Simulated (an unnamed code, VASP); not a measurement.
# PbO2: VASP beside the unnamed code, part 2 of 2

Aim: how closely do two programs agree when they are given the same cell, functional and k mesh? The cell is taken from a series of runs on this material, whose earlier steps may have relaxed, scaled, displaced or heated it; both programs get it as it stands.

VASP 6.6.1 and the unnamed code.

So far: The structure; the unnamed code: zone-centre phonons, PBEsol.

## (3) VASP: zone-centre phonons, PBEsol

Level of this step: PBEsol; plane waves and PAW (Pb_d, O) (VASP).

The same cell, functional, mesh and smearing now go to VASP, with its own data sets.

Lines of VASP's logs that name or quote its potential files are left out.

The input, INCAR:

```
SYSTEM = PbO2
PREC = Accurate
ENCUT = 600
EDIFF = 1E-08
NELM = 120
ISMEAR = 1
SIGMA = 0.2
LREAL = .FALSE.
ALGO = Normal
GGA = PS
NBANDS = 19
LORBIT = 11
LWAVE = .FALSE.
LCHARG = .FALSE.
ISIF = 2
IBRION = 8
LASPH = .TRUE.
GGA_COMPAT = .FALSE.
NELMDL = -8
KPAR = 2
```

The input, POSCAR:

```
PbO2
1.0
    3.2239736682      0.0000000000      0.0000000000
   -1.6119868341      2.7920430978      0.0000000000
    0.0000000000      0.0000000000     28.7000000000
Pb O
1 2
Direct
    0.3333333333      0.6666666667      0.3484320557
    0.6666666666      0.3333333334      0.3929693397
    0.6666666666      0.3333333334      0.3038947716
```

The input, KPOINTS:

```
Automatic mesh
0
Gamma
18 18 1
0 0 0
```

The projector-augmented-wave data sets are Pb_d and O (PBE family, release 64).

Launch:

```bash
$ mpirun -np 2 vasp_std
```

Numbers of over 12 decimals in the logs are rounded to 6 here.

Output:

```text
[banner, memory and clock lines left out]
running    2 mpi-ranks, on    1 nodes
 distrk:  each k-point on    1 cores,    2 groups
 distr:  one band on    1 cores,    1 groups

 POSCAR found type information on POSCAR PbO
 POSCAR found :  2 types and       3 ions
|                                                                             |
|               ----> ADVICE to this user running VASP <----                  |
|                                                                             |
|     You enforced a specific xc type in the INCAR file but a different       |
|     [... a line on the potential file left out ...]
|     I HOPE YOU KNOW WHAT YOU ARE DOING!                                     |
|                                                                             |

 LDA part: xc-table for (Slater+PW92), standard interpolation
 POSCAR, INCAR and KPOINTS ok, starting setup
 FFT: planning ... GRIDC
 FFT: planning ... GRID_SOFT
 FFT: planning ... GRID
 WAVECAR not read
 entering main loop
       N       E                     dE             d eps       ncg     rms          rms(c)
DAV:   1     0.298510944594E+03    0.29851E+03   -0.11237E+04  1414   0.118E+03
DAV:   2     0.245233719520E+02   -0.27399E+03   -0.26606E+03  1940   0.305E+02
DAV:   3    -0.164132403624E+02   -0.40937E+02   -0.40279E+02  1728   0.139E+02
DAV:   4    -0.179067405199E+02   -0.14935E+01   -0.14990E+01  1919   0.375E+01
DAV:   5    -0.179368542034E+02   -0.30114E-01   -0.30110E-01  1772   0.488E+00
DAV:   6    -0.179383565516E+02   -0.15023E-02   -0.15023E-02  2106   0.116E+00
DAV:   7    -0.179383918856E+02   -0.35334E-04   -0.35334E-04  1911   0.118E-01
DAV:   8    -0.179383928491E+02   -0.96352E-06   -0.96395E-06  2160   0.173E-02    0.835E+00
DAV:   9    -0.156757656682E+02    0.22626E+01   -0.12554E+01  2216   0.437E+01    0.337E+00
DAV:  10    -0.156148619257E+02    0.60904E-01   -0.71927E-01  1484   0.890E+00    0.189E+00
DAV:  11    -0.155901496175E+02    0.24712E-01   -0.30143E-01  1898   0.462E+00    0.722E-01
DAV:  12    -0.155812434018E+02    0.89062E-02   -0.32916E-02  2145   0.225E+00    0.202E-01
DAV:  13    -0.155819734847E+02   -0.73008E-03   -0.65705E-03  1726   0.566E-01    0.677E-02
DAV:  14    -0.155820369404E+02   -0.63456E-04   -0.20784E-04  1832   0.150E-01    0.307E-02
[...]
DAV:  21    -0.155823159195E+02   -0.16020E-05   -0.29410E-08  1464   0.938E-04    0.319E-04
DAV:  22    -0.155823165220E+02   -0.60254E-06   -0.38278E-08  1485   0.107E-03    0.234E-04
DAV:  23    -0.155823167134E+02   -0.19143E-06   -0.59706E-09  1522   0.601E-04    0.377E-05
DAV:  24    -0.155823167761E+02   -0.62628E-07   -0.58583E-10  1523   0.240E-04    0.449E-05
DAV:  25    -0.155823168817E+02   -0.10561E-06   -0.57964E-10  1186   0.234E-04    0.175E-05
DAV:  26    -0.155823168989E+02   -0.17235E-07    0.57985E-11  1497   0.115E-04    0.128E-05
DAV:  27    -0.155823169221E+02   -0.23211E-07    0.11407E-11  1177   0.657E-05    0.581E-06
DAV:  28    -0.155823169250E+02   -0.28776E-08    0.11355E-10  1376   0.608E-05
   1 F= -.15582317E+02 E0= -.15585009E+02  d E =0.807707E-02
 Linear response reoptimize wavefunctions to high precision
DAV:   1    -0.155823169301E+02   -0.51186E-08    0.12117E-10  1160   0.346E-05
DAV:   2    -0.155823169301E+02    0.18190E-11    0.12754E-10  1350   0.150E-05
 Linear response DOF=           4
 Linear response progress:
  Degree of freedom:   1/  4
       N       E                     dE             d eps       ncg     rms          rms(c)
RMM:   1    -0.311513545297E+00   -0.31151E+00    0.10884E-01  8182   0.668E+00
RMM:   2    -0.313394810858E+00   -0.18813E-02   -0.28783E-02  9800   0.161E+00    0.853E-02
RMM:   3    -0.313254519215E+00    0.14029E-03   -0.27119E-03 10599   0.435E-01    0.479E-02
RMM:   4    -0.312597559440E+00    0.65696E-03   -0.30754E-04 10869   0.157E-01    0.114E-02
RMM:   5    -0.312485289921E+00    0.11227E-03   -0.43701E-05 11143   0.578E-02    0.453E-03
RMM:   6    -0.312490483229E+00   -0.51933E-05   -0.91955E-06 11341   0.253E-02    0.135E-03
RMM:   7    -0.312502005269E+00   -0.11522E-04   -0.38241E-06 11565   0.117E-02    0.499E-04
RMM:   8    -0.312507410394E+00   -0.54051E-05   -0.17897E-06 11667   0.551E-03    0.906E-05
RMM:   9    -0.312508146528E+00   -0.73613E-06   -0.13237E-06 11757   0.255E-03    0.381E-05
RMM:  10    -0.312508436441E+00   -0.28991E-06   -0.13288E-06 11798   0.142E-03    0.922E-06
RMM:  11    -0.312508534807E+00   -0.98367E-07   -0.12873E-06 12040   0.947E-04    0.728E-06
RMM:  12    -0.312508611733E+00   -0.76926E-07   -0.13017E-06 11873   0.706E-04    0.254E-06
RMM:  13    -0.312508599040E+00    0.12693E-07   -0.12867E-06 12133   0.601E-04    0.203E-06
RMM:  14    -0.312508635081E+00   -0.36041E-07   -0.12852E-06 11718   0.539E-04    0.778E-07
RMM:  15    -0.312508650402E+00   -0.15321E-07   -0.12806E-06 11195   0.505E-04    0.285E-07
RMM:  16    -0.312508650462E+00   -0.60251E-10   -0.12941E-06 10009   0.485E-04    0.410E-07
RMM:  17    -0.312508657244E+00   -0.67817E-08   -0.12851E-06 10024   0.474E-04    0.187E-07
RMM:  18    -0.312508653653E+00    0.35908E-08   -0.12800E-06  9536   0.469E-04    0.384E-07
RMM:  19    -0.312508662989E+00   -0.93362E-08   -0.12727E-06 10023   0.465E-04    0.137E-07
RMM:  20    -0.312508660146E+00    0.28429E-08   -0.12716E-06  9353   0.464E-04    0.855E-08
[...]
RMM:   3    -0.386612101440E+00    0.11901E-02   -0.41110E-03  2549   0.580E-01    0.792E-02
RMM:   4    -0.385309261695E+00    0.13028E-02   -0.11517E-03  2442   0.249E-01    0.311E-02
RMM:   5    -0.385109588014E+00    0.19967E-03   -0.27514E-04  2586   0.123E-01    0.398E-02
RMM:   6    -0.385140144868E+00   -0.30557E-04   -0.56266E-06  2507   0.562E-02    0.157E-02
RMM:   7    -0.385208660359E+00   -0.68515E-04   -0.18763E-05  2518   0.406E-02    0.674E-03
RMM:   8    -0.385190486903E+00    0.18173E-04   -0.49574E-06  2552   0.182E-02    0.323E-03
RMM:   9    -0.385196717359E+00   -0.62305E-05   -0.74444E-06  2636   0.124E-02    0.836E-04
RMM:  10    -0.385197631972E+00   -0.91461E-06   -0.23342E-06  2724   0.551E-03    0.862E-04
RMM:  11    -0.385202690707E+00   -0.50587E-05   -0.10075E-06  2537   0.365E-03    0.320E-04
RMM:  12    -0.385201860365E+00    0.83034E-06   -0.14869E-06  2708   0.221E-03    0.155E-04
RMM:  13    -0.385201540788E+00    0.31958E-06   -0.11034E-06  2728   0.151E-03    0.766E-05
RMM:  14    -0.385201708845E+00   -0.16806E-06   -0.11437E-06  2731   0.111E-03    0.440E-05
RMM:  15    -0.385202125763E+00   -0.41692E-06   -0.40067E-07  2743   0.789E-04    0.468E-05
RMM:  16    -0.385202152640E+00   -0.26877E-07   -0.12352E-06  2715   0.762E-04    0.420E-05
RMM:  17    -0.385202050133E+00    0.10251E-06   -0.58812E-07  2645   0.597E-04    0.786E-06
RMM:  18    -0.385201954467E+00    0.95666E-07   -0.11486E-06  2703   0.571E-04    0.947E-06
RMM:  19    -0.385202016727E+00   -0.62260E-07   -0.94733E-07  2744   0.509E-04    0.510E-06
RMM:  20    -0.385202047475E+00   -0.30748E-07   -0.12024E-06  2684   0.487E-04    0.163E-06
RMM:  21    -0.385202043954E+00    0.35203E-08   -0.12545E-06  2553   0.474E-04    0.121E-06
RMM:  22    -0.385202033946E+00    0.10008E-07   -0.12590E-06  2536   0.468E-04    0.107E-07
RMM:  23    -0.385202033262E+00    0.68390E-09   -0.14982E-06  2386   0.465E-04    0.174E-07
RMM:  24    -0.385202033782E+00   -0.51914E-09   -0.13993E-06  2271   0.463E-04    0.479E-08
 first order change of Fermi-energy  -0.44017E-03
 force on displaced ion       1 direction 3 :   0.000  -0.000 -18.983
 Linear response progress:
  Degree of freedom:   3/  4
       N       E                     dE             d eps       ncg     rms          rms(c)
RMM:   1    -0.359093058369E+00   -0.35909E+00    0.26133E-01 14056   0.394E+00
RMM:   2    -0.354209141036E+00    0.48839E-02   -0.10172E-02  9759   0.956E-01    0.168E-01
RMM:   3    -0.355158154567E+00   -0.94901E-03   -0.19900E-03 10457   0.420E-01    0.910E-02
RMM:   4    -0.356365642556E+00   -0.12075E-02   -0.45114E-04  9619   0.175E-01    0.120E-02
RMM:   5    -0.356293376809E+00    0.72266E-04   -0.85453E-05 11399   0.796E-02    0.510E-03
RMM:   6    -0.356272058623E+00    0.21318E-04   -0.19341E-05 11010   0.328E-02    0.963E-04
RMM:   7    -0.356287103690E+00   -0.15045E-04   -0.49892E-06 12512   0.148E-02    0.630E-04
RMM:   8    -0.356290463667E+00   -0.33600E-05   -0.84418E-07 11739   0.504E-03    0.277E-04
RMM:   9    -0.356291319179E+00   -0.85551E-06   -0.36298E-07 12476   0.230E-03    0.158E-04
RMM:  10    -0.356292357182E+00   -0.10380E-05   -0.26528E-07 12131   0.107E-03    0.563E-05
RMM:  11    -0.356292114117E+00    0.24306E-06   -0.24676E-07 12065   0.623E-04    0.111E-05
RMM:  12    -0.356292242147E+00   -0.12803E-06   -0.22785E-07 12519   0.359E-04    0.985E-06
RMM:  13    -0.356292247659E+00   -0.55127E-08   -0.20476E-07 12141   0.235E-04    0.124E-06
RMM:  14    -0.356292251482E+00   -0.38225E-08   -0.22416E-07 12409   0.193E-04    0.710E-07
RMM:  15    -0.356292244930E+00    0.65522E-08   -0.23480E-07 10798   0.172E-04    0.312E-07
RMM:  16    -0.356292246217E+00   -0.12872E-08   -0.24941E-07 10095   0.164E-04    0.150E-07
RMM:  17    -0.356292245191E+00    0.10258E-08   -0.19697E-07  9652   0.161E-04    0.141E-07
RMM:  18    -0.356292245316E+00   -0.12475E-09   -0.21866E-07  9620   0.159E-04    0.114E-07
RMM:  19    -0.356292245092E+00    0.22391E-09   -0.16233E-07  9526   0.159E-04    0.986E-08
 first order change of Fermi-energy  -0.92198E-04
 force on displaced ion       2 direction 1 :  -2.069  -0.002  -0.001
 Linear response progress:
  Degree of freedom:   4/  4
       N       E                     dE             d eps       ncg     rms          rms(c)
RMM:   2    -0.395140758690E+00    0.48662E-02   -0.11594E-02  2290   0.883E-01    0.177E-01
RMM:   3    -0.395454830917E+00   -0.31407E-03   -0.28983E-03  2511   0.435E-01    0.913E-02
RMM:   4    -0.395679041522E+00   -0.22421E-03   -0.64310E-04  2654   0.219E-01    0.113E-01
RMM:   5    -0.395812354336E+00   -0.13331E-03   -0.32754E-04  2458   0.133E-01    0.249E-02
RMM:   6    -0.396024470307E+00   -0.21212E-03   -0.13041E-04  2653   0.785E-02    0.792E-03
RMM:   7    -0.395944229409E+00    0.80241E-04   -0.19285E-05  2381   0.333E-02    0.402E-03
RMM:   8    -0.395923127329E+00    0.21102E-04   -0.63124E-06  2659   0.129E-02    0.115E-03
RMM:   9    -0.395924399380E+00   -0.12721E-05   -0.40942E-06  2409   0.629E-03    0.670E-04
RMM:  10    -0.395909492542E+00    0.14907E-04   -0.41049E-06  2487   0.420E-03    0.409E-04
RMM:  11    -0.395902824994E+00    0.66675E-05   -0.36999E-06  2509   0.304E-03    0.174E-04
RMM:  12    -0.395899232844E+00    0.35921E-05   -0.36543E-06  2723   0.210E-03    0.146E-04
RMM:  13    -0.395897788980E+00    0.14439E-05   -0.35479E-06  2713   0.129E-03    0.856E-05
RMM:  14    -0.395896721979E+00    0.10670E-05   -0.36006E-06  2739   0.109E-03    0.694E-05
RMM:  15    -0.395896300860E+00    0.42112E-06   -0.37117E-06  2683   0.829E-04    0.215E-05
[...]
RMM:  20    -0.395895721158E+00    0.14935E-07   -0.38395E-06  2733   0.493E-04    0.133E-06
RMM:  21    -0.395895709836E+00    0.11322E-07   -0.35913E-06  2782   0.471E-04    0.649E-07
RMM:  22    -0.395895706853E+00    0.29829E-08   -0.37189E-06  2553   0.463E-04    0.476E-07
RMM:  23    -0.395895703010E+00    0.38429E-08   -0.35618E-06  2583   0.458E-04    0.278E-07
RMM:  24    -0.395895701502E+00    0.15082E-08   -0.36335E-06  2573   0.457E-04    0.235E-07
RMM:  25    -0.395895701603E+00   -0.10181E-09   -0.35352E-06  2469   0.455E-04    0.117E-07
RMM:  26    -0.395895701319E+00    0.28418E-09   -0.35651E-06  2419   0.455E-04    0.102E-07
RMM:  27    -0.395895701137E+00    0.18165E-09   -0.35014E-06  2254   0.454E-04    0.579E-08
 first order change of Fermi-energy  -0.16913E+01
 force on displaced ion       2 direction 3 :   0.000   0.000 -13.412
 Linear response finished
```

Parts of OUTCAR (step 3):

```text
ion  position               nearest neighbor table
   1  0.333  0.667  0.348-   2 2.26   2 2.26   2 2.26   3 2.26   3 2.26   3 2.26
   2  0.667  0.333  0.393-   1 2.26   1 2.26   1 2.26
   3  0.667  0.333  0.304-   1 2.26   1 2.26   1 2.26

  LATTYP: Found a hexagonal cell.
 ALAT       =     3.2239736682
 C/A-ratio  =     8.9020578186

 Subroutine GETGRP returns: Found 12 space group operations
 (whereof  6 operations were pure point group operations)

The static configuration has the point symmetry C_3v.
 The point group associated with its full space group is D_3h.

 Found     37 irreducible k-points:

   k-points           NKPTS =     37   k-points in BZ     NKDIM =     37   number of bands    NBANDS=     19

   dimension x,y,z NGX =    28 NGY =   28 NGZ =  240
   dimension x,y,z NGXF=    56 NGYF=   56 NGZF=  480

   ENCUT  =  600.0 eV  44.10 Ry    6.64 a.u.   6.44  6.44 57.32*2*pi/ulx,y,z

   NELECT =      26.0000    total number of electrons

 k-points in reciprocal lattice and weights: Automatic mesh
   0.00000000  0.00000000  0.00000000       0.003
   0.05555556  0.00000000  0.00000000       0.019
   0.11111111  0.00000000  0.00000000       0.019
   0.16666667  0.00000000  0.00000000       0.019
   0.22222222  0.00000000  0.00000000       0.019
   0.27777778 -0.00000000  0.00000000       0.019
   0.33333333 -0.00000000  0.00000000       0.019
   0.38888889  0.00000000  0.00000000       0.019
   0.44444444  0.00000000  0.00000000       0.019
[...]
0.33333333  0.27777778  0.00000000       0.037
   0.33333333  0.33333333  0.00000000       0.006

 average (electrostatic) potential at core
       1-102.1313       2 -80.2299       3 -80.2299

  Total        0.0697880      0.0697880      0.0214710      0.0000000      0.0000000      0.0000000
  in kB        0.4328085      0.4328085      0.1331577      0.0000000      0.0000000      0.0000000
  external PRESSURE =       0.3329249 kB  Pullay stress =       0.0000000 kB

  energy-cutoff  :      600.00
  volume of cell :      258.34
      direct lattice vectors                 reciprocal lattice vectors
     3.223973668  0.000000000  0.000000000     0.310176231  0.179080330  0.000000000
    -1.611986834  2.792043098  0.000000000     0.000000000  0.358160660  0.000000000
     0.000000000  0.000000000 28.700000000     0.000000000  0.000000000  0.034843206

 POSITION                                       TOTAL-FORCE (eV/Angst)
 -----------------------------------------------------------------------------------
     -0.00000      1.86136     10.00000        -0.000000      0.000000      0.000000
      1.61199      0.93068     11.27822        -0.000000     -0.000000      0.036907
      1.61199      0.93068      8.72178         0.000000     -0.000000     -0.036907
 -----------------------------------------------------------------------------------
    total drift:                                0.000000     -0.000000     -0.000115

 Eigenvectors and eigenvalues of the dynamical matrix
 ----------------------------------------------------

   1 f  =   16.274064 THz   102.252957 2PiTHz  542.844328 cm-1    67.304089 meV
             X         Y         Z           dx          dy          dz
     -0.000000  1.861362 10.000000    -0.000000    0.000000    0.000000
      1.611987  0.930681 11.278220     0.000000   -0.000000   -0.707107
      1.611987  0.930681  8.721780     0.000000   -0.000000    0.707107

   2 f  =   12.933618 THz    81.264319 2PiTHz  431.419060 cm-1    53.489122 meV
             X         Y         Z           dx          dy          dz
     -0.000000  1.861362 10.000000    -0.000000    0.000000    0.365867
      1.611987  0.930681 11.278220     0.000000   -0.000000   -0.658081
      1.611987  0.930681  8.721780     0.000000   -0.000000   -0.658081

   3 f  =    8.697287 THz    54.646665 2PiTHz  290.110263 cm-1    35.969072 meV
             X         Y         Z           dx          dy          dz
     -0.000000  1.861362 10.000000    -0.000006    0.365666   -0.000000
      1.611987  0.930681 11.278220     0.000011   -0.658137    0.000000
      1.611987  0.930681  8.721780     0.000011   -0.658137    0.000000

   4 f  =    8.697287 THz    54.646665 2PiTHz  290.110263 cm-1    35.969072 meV
             X         Y         Z           dx          dy          dz
     -0.000000  1.861362 10.000000     0.365666    0.000006   -0.000000
      1.611987  0.930681 11.278220    -0.658137   -0.000011   -0.000000
      1.611987  0.930681  8.721780    -0.658137   -0.000011   -0.000000

   5 f/i=    0.000865 THz     0.005436 2PiTHz    0.028857 cm-1     0.003578 meV
             X         Y         Z           dx          dy          dz
     -0.000000  1.861362 10.000000    -0.255175   -0.895083    0.000000
      1.611987  0.930681 11.278220    -0.070889   -0.248658    0.000000
      1.611987  0.930681  8.721780    -0.070889   -0.248658    0.000000

   6 f/i=    0.000865 THz     0.005436 2PiTHz    0.028857 cm-1     0.003578 meV
             X         Y         Z           dx          dy          dz
     -0.000000  1.861362 10.000000     0.895083   -0.255175    0.000000
      1.611987  0.930681 11.278220     0.248658   -0.070889    0.000000
      1.611987  0.930681  8.721780     0.248658   -0.070889    0.000000

   7 f/i=    0.001506 THz     0.009465 2PiTHz    0.050246 cm-1     0.006230 meV
             X         Y         Z           dx          dy          dz
     -0.000000  1.861362 10.000000     0.000000   -0.000000   -0.930667
      1.611987  0.930681 11.278220     0.000000   -0.000000   -0.258707
      1.611987  0.930681  8.721780     0.000000   -0.000000   -0.258707

   8 f/i=    1.522179 THz     9.564131 2PiTHz   50.774416 cm-1     6.295222 meV
             X         Y         Z           dx          dy          dz
     -0.000000  1.861362 10.000000    -0.000000    0.000000    0.000000
      1.611987  0.930681 11.278220     0.707107    0.000168    0.000000
      1.611987  0.930681  8.721780    -0.707107   -0.000168    0.000000

   9 f/i=    1.522179 THz     9.564131 2PiTHz   50.774416 cm-1     6.295222 meV
             X         Y         Z           dx          dy          dz
     -0.000000  1.861362 10.000000     0.000000    0.000000    0.000000
      1.611987  0.930681 11.278220     0.000168   -0.707107    0.000000
      1.611987  0.930681  8.721780    -0.000168    0.707107    0.000000

 ELASTIC MODULI CONTR FROM IONIC RELAXATION (kBar)
 Direction    XX          YY          ZZ          XY          YZ          ZX
 --------------------------------------------------------------------------------
 XX         -28.4909     -2.6280    -73.8240      0.0000      0.0000     -0.0000
 YY          -2.6280    -28.4909    -73.8240      0.0000     -0.0000     -0.0000
 ZZ         -73.8240    -73.8240   -350.2677      0.0000     -0.0000     -0.0000
 XY           0.0000      0.0000      0.0000    -12.9315      0.0000     -0.0000
 YZ           0.0000     -0.0000     -0.0000      0.0000     -0.0000     -0.0000
 ZX          -0.0000     -0.0000     -0.0000      0.0000     -0.0000      0.0000
 --------------------------------------------------------------------------------
```

Energies printed during the response cycles are not total energies of the cell. The gap is under twice the smearing width, so the edge states are partly filled and the run can't tell a small gap from a semimetal. The PAW data sets were made with PBE, which is usual practice but a small mismatch for other functionals. Methfessel-Paxton smearing is not meant for a cell with a gap.

## (4) Comparison

Known differences besides the potentials themselves: the unnamed code cuts the interaction across the vacuum, VASP repeats the sheet without a dipole correction; the cutoff is 420 eV in the unnamed code and 600 eV in VASP; the unnamed code makes its cores anew for this functional, VASP keeps those of its PBE data sets. Total energies have different zeros and are not compared.

The two programs side by side:

```csv
quantity,unnamed code,VASP,difference
"optical mode 1 to 2 (imaginary, printed as negative) (cm⁻¹)",-68.2,-50.8,-17.4
optical mode 3 to 4 (cm⁻¹),286.4,290.1,-1.28 %
optical mode 5 (cm⁻¹),432.4,431.4,+0.22 %
optical mode 6 (cm⁻¹),544.4,542.8,+0.29 %
```

Our record labels this cell a metal in the unnamed code alone; each run is judged by its own test, so with a small gap or wide smearing the label says little about the levels. Modes are paired by rising frequency, not by their patterns, so a pair may set unlike modes beside each other; they are those without the splitting of longitudinal modes. Where the cell holds vacuum, a pressure given here is an average over it and none of the material.

## (5) Outcome

```yaml
r_m_s_difference_of_the_optical_zone_centre_modes_each_program_s_sorted_by_frequency_zone_centre_phonons_pbesol: 10 cm⁻¹
difference_in_optical_mode_3_to_4_zone_centre_phonons_pbesol: -1.3 %
```

The r.m.s. difference of the optical zone-centre modes, each program's sorted by frequency is 10 cm⁻¹ (zone-centre phonons, PBEsol). Among the rows given in per cent, the largest difference of the zone-centre phonons, PBEsol pair is in optical mode 3 to 4, -1.3 %. What causes the difference of the zone-centre phonons, PBEsol pair stays open here. How closely two codes agree says nothing of how well the functional describes the real material.

[Lines on the potential files, build, host, timing and source positions are cut from VASP's logs without a mark.]

[Logs are printed without paths, hosts, clocks, repeated set-up lines and the standing remarks that a program may print on its own settings, such as how far it seeks lower states.]

[Hosts, paths, dates, database ids (printed as entryN), source tags and the programs' standing remarks are cut or masked in the printed files.]

[VASP runs that did not converge can be left out without a line of their own.]
